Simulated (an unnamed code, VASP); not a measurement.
# Si6P2O17 (amorphous 86SiO2-14P2O5 (mol %)) in two plane-wave programs, part 2 of 2

One calculation is typed for both programs; each brings its own data sets. How far apart do they land? Of the first pair: The structure shown is the start of the unnamed-code relaxation below; VASP solves that cell, so the two are compared at the walk's first step.

VASP 6.6.1 and the unnamed code.

So far. Step 3 (VASP: single point, PBE, start cell, pair 1): The run ends at a pressure of 0.21 GPa, with forces up to 4.7 eV/Å.

### 6. VASP: single point, PBE, relaxed cell, pair 2

Level of this step: PBE; plane waves and PAW (Si, P, O) (VASP).

The same cell, functional, mesh and smearing now go to VASP, with its own data sets.

Input file INCAR:

```
SYSTEM = Si6P2O17
PREC = Accurate
ENCUT = 600
EDIFF = 1E-06
NELM = 120
ISMEAR = -1
SIGMA = 0.025
LREAL = Auto
ALGO = Normal
GGA = PE
NBANDS = 344
LORBIT = 11
LWAVE = .FALSE.
LCHARG = .FALSE.
ISIF = 2
LASPH = .TRUE.
GGA_COMPAT = .FALSE.
EFERMI = MIDGAP
NCORE = 2
```

Input file POSCAR:

```
Si6P2O17
1.0
   11.2019830000      0.0308700000     -0.1125740000
    0.0308700000     11.1476050000     -0.0220210000
   -0.1125740000     -0.0220210000     11.2580480000
Si P O
24 8 68
Direct
    0.7413200000      0.4429600000      0.4963400000
    0.5440700000      0.9449400000      0.1530000000
    0.4792600000      0.5666200000      0.5109000000
    0.9151700000      0.6244000000      0.6149800000
    0.7320500000      0.8659500000      0.3436300000
    0.0421700000      0.5187600000      0.8484100000
    0.8528500000      0.5190800000      0.0601100000
    0.0569100000      0.9615400000      0.2000000000
    0.3855400000      0.8508800000      0.9412900000
    0.5238300000      0.7084500000      0.7455200000
    0.9272300000      0.0982900000      0.9809900000
    0.3212200000      0.9640300000      0.2757200000
    0.3887900000      0.6829200000      0.2844500000
    0.6842500000      0.2893100000      0.7139000000
    0.1423900000      0.5495500000      0.3226700000
    0.8554700000      0.0620300000      0.7375600000
    0.7300000000      0.8328900000      0.6234300000
    0.6196600000      0.4935100000      0.9068000000
    0.4093200000      0.5078500000      0.0821900000
    0.2957100000      0.0770500000      0.8071400000
    0.7896200000      0.3182700000      0.2419900000
    0.2380700000      0.3291600000      0.1993100000
    0.2684800000      0.1765100000      0.4398100000
    0.1418800000      0.2707800000      0.9358200000
    0.4838300000      0.1401300000      0.6100700000
    0.1220300000      0.7967500000      0.5300600000
    0.8903700000      0.0936500000      0.3573400000
    0.9352500000      0.7131500000      0.2352200000
    0.2416200000      0.4376300000      0.5385400000
    0.0959400000      0.0414300000      0.6289200000
[... 64 atom lines left out ...]
    0.1991300000      0.9664300000      0.1902700000
    0.9871700000      0.1067600000      0.6854000000
    0.2103500000      0.3144600000      0.4826200000
    0.2266700000      0.7763800000      0.6090000000
    0.8719800000      0.6509500000      0.1288200000
    0.6689100000      0.3888600000      0.8188100000
```

Input file KPOINTS:

```
Automatic mesh
0
Gamma
1 1 1
0 0 0
```

PAW data sets: Si, P and O (PBE family, release 64).

On the command line:

```bash
$ mpirun -np 8 vasp_gam
```

The program printed:

```text
[... set-up lines as in an earlier step ...]
 entering main loop
       N       E                     dE             d eps       ncg     rms          rms(c)
DAV:   1     0.555836616824E+04    0.55584E+04   -0.34834E+05   696   0.173E+03
DAV:   2    -0.365600897047E+03   -0.59240E+04   -0.57261E+04   848   0.398E+02
DAV:   3    -0.855981071508E+03   -0.49038E+03   -0.48736E+03   808   0.122E+02
DAV:   4    -0.866765024685E+03   -0.10784E+02   -0.10727E+02   832   0.193E+01
[...]
DAV:  19    -0.763411968716E+03    0.13845E-05   -0.62254E-06   816   0.490E-03    0.106E-02
DAV:  20    -0.763411967364E+03    0.13517E-05   -0.64592E-06   752   0.633E-03    0.292E-03
DAV:  21    -0.763411967203E+03    0.16134E-06   -0.10933E-06   544   0.352E-03
   1 F= -.76341197E+03 E0= -.76341197E+03  d E =0.000000E+00
```

Parts of OUTCAR (step 6):

```text
  Total       -3.8297996     -3.8900751     -3.4778625     -0.0239703      0.1690373      0.1634067
  in kB       -4.3651145     -4.4338151     -3.9639850     -0.0273208      0.1926647      0.1862471
[...]
4.42627      1.04924      7.99293         0.077168      0.063641     -0.124580
      1.70253      1.32134      6.04407        -0.030903     -0.085022      0.080367
      2.66339      2.21631      9.69183        -0.015644     -0.006376      0.005978
      1.64690      5.82692      5.21759         0.081411     -0.073606      0.062786
      6.76252      9.08106      7.74917        -0.008328     -0.013212      0.004309
      6.27174      0.54347      6.28235        -0.030157      0.037200      0.015073
      6.94663      9.59804      2.71663        -0.006451      0.017427     -0.016617
      0.48196     10.26216      6.51170         0.094465     -0.005919     -0.003555
      6.06971      2.80897      7.49616        -0.049555     -0.099550     -0.053847
      4.39172      2.24218      5.78292         0.057176     -0.064881      0.084242
      0.10693      0.37728      3.59262        -0.117726      0.042244      0.021199
      4.12923      9.20877      3.05334        -0.012512      0.021744     -0.003476
      8.89556     11.12292      3.45055         0.101264      0.081512      0.041232
[...]
-----------------------------------------------------------------------------------
    total drift:                               -0.033031      0.000056      0.006866

  FREE ENERGIE OF THE ION-ELECTRON SYSTEM (eV)
  ---------------------------------------------------
  free  energy   TOTEN  =      -763.4119672029 eV

  energy  without entropy=     -763.4119672029  energy(sigma->0) =     -763.41196720

[... 2 further parts left out ...]
[key lines of the parts left out:]
E-fermi :   3.5893
```

The run ends at a pressure of -0.43 GPa, with forces up to 0.17 eV/Å.

### 7. Comparison

What differs besides the data sets and the points named for the pairs above, as far as they apply: the cutoff is 420 eV in the unnamed code and 600 eV in VASP (PREC = Accurate, projectors in real space). Total energies have different zeros and are not compared.

Both answers:

| quantity | unnamed code | VASP | difference |
| --- | --- | --- | --- |
| pressure (GPa) | -0.01 | -0.43 | +0.41 |
| gap on the k mesh (eV) | 3.937 | 3.934 | +0.003 |

Forces on 7 of the 100 atoms, those with the largest forces and the largest differences (eV/Å; atoms numbered as in POSCAR):

```csv
atom,"unnamed code x, y, z","VASP x, y, z"
O39,"0.000, -0.002, 0.003","-0.066, -0.087, 0.080"
O42,"0.002, 0.003, -0.005","0.077, 0.064, -0.125"
O54,"-0.001, -0.004, 0.001","0.101, 0.082, 0.041"
O64,"-0.001, 0.004, -0.002","-0.087, 0.101, 0.018"
O69,"0.002, -0.003, 0.002","0.001, -0.108, 0.089"
O73,"-0.003, -0.001, 0.001","-0.049, -0.130, -0.003"
O84,"0.000, 0.001, 0.001","0.125, 0.114, -0.016"
```

The forces differ by 41 meV/Å r.m.s., where the r.m.s. force is 0.003 eV/Å in the unnamed code and 0.042 eV/Å in VASP: the atoms lie near their places of rest in the unnamed code, so a percentage would say little (all taken over all components). A gap on the mesh is an upper bound, since the band edges may lie between its points.

### 8. What came out

```
r.m.s. force difference (single point, PBE, start cell, pair 1)   : 4.9 % of the r.m.s. force
r.m.s. force difference (single point, PBE, relaxed cell, pair 2) : 41 meV/Å
```

**Reading.** The r.m.s. force difference is 41 meV/Å (single point, PBE, relaxed cell, pair 2), beyond the 12 meV/Å picked in this series as the mark of a large difference. What causes the difference of the single point, PBE, start cell, pair 1 pair stays open here. What causes the difference of the single point, PBE, relaxed cell, pair 2 pair stays open here. Such differences can come from data sets, numerical settings and the points named under the comparisons, not from the functional's error against experiment.

[Lines on the potential files, build, host, timing and source positions are cut from VASP's logs without a mark.]

[Logs are printed without paths, hosts, clocks, repeated set-up lines and the standing remarks that a program may print on its own settings, such as how far it seeks lower states.]

[Hosts, paths, dates, database ids (printed as entryN), source tags and the programs' standing remarks are cut or masked in the printed files.]

[VASP runs that did not converge can be left out without a line of their own.]
